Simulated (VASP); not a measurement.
The cell holds one Cd (hcp) (0 0 0 1) slab, with vacuum along c, ions free to move until forces fall under 0.03 eV/Å, no reconstruction beyond this cell, dipole correction on.

Given:

```yaml
crystal:
  lattice:
    - [3.00484, 0.00000, 0.00000]
    - [-1.50242, 2.60227, 0.00000]
    - [0.00000, 0.00000, 27.61526]
  atoms:
    - { symbol: Cd, position: [0.66667, 0.33333, 0.44897] }
    - { symbol: Cd, position: [0.33333, 0.66667, 0.34232] }
    - { symbol: Cd, position: [0.66667, 0.33333, 0.65768] }
    - { symbol: Cd, position: [0.33333, 0.66667, 0.55103] }
```

All values below come from PBE GGA, VASP's PBE PAW potentials (set 64) (plane waves; VASP). Run with 400 eV cut-off, 11×11×1 Γ-centred mesh, first-order Methfessel-Paxton smearing of 0.10 eV, potentials Cd.

Slab and bulk use different k-meshes, so the surface energy is good to a few per cent at best.

Problem. Predict its surface energy, work function, band gap (on the k-mesh).

Solution. 
- surface energy: 0.19 J/m²
- work function: 3.91 eV
- band gap (on the k-mesh): none (metal, semimetal or under 0.01 eV)

The cell is a thin slab with vacuum, built from Cd (hcp): (001) face.
